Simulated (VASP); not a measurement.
Level of theory: PBE GGA, VASP's PBE PAW potentials (set 64) (plane waves; VASP).

VASP ran on this input.

POSCAR:
```
HfN
1
    0.0000000000     2.2671672367     2.3578539262
    2.3578539262     0.0000000000     2.3578539262
    2.3578539262     2.2671672367     0.0000000000
Hf N
1 1
Direct
  0.0000000000   0.0000000000   0.0000000000
  0.5000000000   0.5000000000   0.5000000000
```

### INCAR
```
ISMEAR = 1
PREC = Accurate
ALGO = Normal   # blocked Davidson
LMAXMIX = 6
LREAL = F   # projection in real space or not
LASPH = T
IBRION = 2   # conjugate gradients
ENCUT = 600   # plane-wave cut-off (eV)
SYSTEM = HfN
EDIFFG = -0.01   # ionic stop
LCHARG = F
SIGMA = 0.1
LWAVE = F
GGA = PE   # PBE
EDIFF = 1E-7   # SCF stop (eV)
ISIF = 2
NSW = 30   # most ionic steps
NELM = 100   # most electronic steps
```

**KPOINTS**
```
Automatic mesh
0
Gamma
14 14 14
0 0 0
```

POTCAR, in this order: Hf_pv N (PBE.64 set). Program: vasp_std.

The resulting files:

**OSZICAR**
```
       N       E                     dE             d eps       ncg     rms          rms(c)
DAV:   1     0.436195575421E+02    0.43620E+02   -0.88496E+03  5368   0.142E+03
DAV:   2    -0.218655654287E+02   -0.65485E+02   -0.61575E+02  7166   0.274E+02
DAV:   3    -0.246382700213E+02   -0.27727E+01   -0.27102E+01  6977   0.486E+01
DAV:   4    -0.246685920225E+02   -0.30322E-01   -0.30179E-01  6654   0.512E+00
DAV:   5    -0.246691287973E+02   -0.53677E-03   -0.53615E-03  7253   0.514E-01    0.416E+01
DAV:   6    -0.217442727490E+02    0.29249E+01   -0.16792E+01  6432   0.287E+01    0.360E+01
DAV:   7    -0.216498909830E+02    0.94382E-01   -0.82721E-01  6175   0.819E+00    0.247E+01
DAV:   8    -0.216369162968E+02    0.12975E-01   -0.23620E-01  6281   0.458E+00    0.716E+00
DAV:   9    -0.216188086791E+02    0.18108E-01   -0.93646E-02  6498   0.223E+00    0.137E+00
DAV:  10    -0.216185117400E+02    0.29694E-03   -0.25644E-03  6295   0.506E-01    0.414E-01
DAV:  11    -0.216185018830E+02    0.98570E-05   -0.42119E-04  6630   0.166E-01    0.323E-02
DAV:  12    -0.216184978372E+02    0.40458E-05   -0.25305E-05  6619   0.460E-02    0.335E-02
DAV:  13    -0.216184974861E+02    0.35107E-06   -0.10701E-06  6511   0.112E-02    0.360E-03
DAV:  14    -0.216184974874E+02   -0.12817E-08   -0.34159E-08  3788   0.200E-03
   1 F= -.21618497E+02 E0= -.21618539E+02  d E =-.216185E+02
```

OUTCAR:
```
------------------------ aborting loop because EDIFF is reached ----------------------------------------
  FORCE on cell =-STRESS in cart. coord.  units (eV):
  Direction    XX          YY          ZZ          XY          YZ          ZX
  --------------------------------------------------------------------------------------
  Total       -3.3806579     -1.3430115     -3.3806579     -0.0000000     -0.0000000      0.0000000
  in kB     -214.8644004    -85.3577494   -214.8644004     -0.0000000     -0.0000000      0.0000000
  external PRESSURE =    -171.6955167 kB  Pullay stress =       0.0000000 kB
  volume of cell :       25.21
      direct lattice vectors                 reciprocal lattice vectors
     0.000000000  2.267167237  2.357853926    -0.212057242  0.220539531  0.212057242
     2.357853926  0.000000000  2.357853926     0.212057242 -0.220539531  0.212057242
     2.357853926  2.267167237  0.000000000     0.212057242  0.220539531 -0.212057242
 POSITION                                       TOTAL-FORCE (eV/Angst)
 -----------------------------------------------------------------------------------
      0.00000      0.00000      0.00000        -0.000000      0.000000      0.000000
      2.35785      2.26717      2.35785         0.000000     -0.000000     -0.000000
 -----------------------------------------------------------------------------------
    total drift:                                0.000000      0.000000      0.000000
  FREE ENERGIE OF THE ION-ELECTRON SYSTEM (eV)
  ---------------------------------------------------
  free  energy   TOTEN  =       -21.6184974874 eV

  energy  without entropy=      -21.6186213862  energy(sigma->0) =      -21.61853879

 reached required accuracy - stopping structural energy minimisation
```
(Selected blocks of OUTCAR.)

The compound is HfN in the rock salt structure. This cell was strained or had an atom moved on purpose. The electron count is odd and the run is not spin-polarised, which forces a metal.
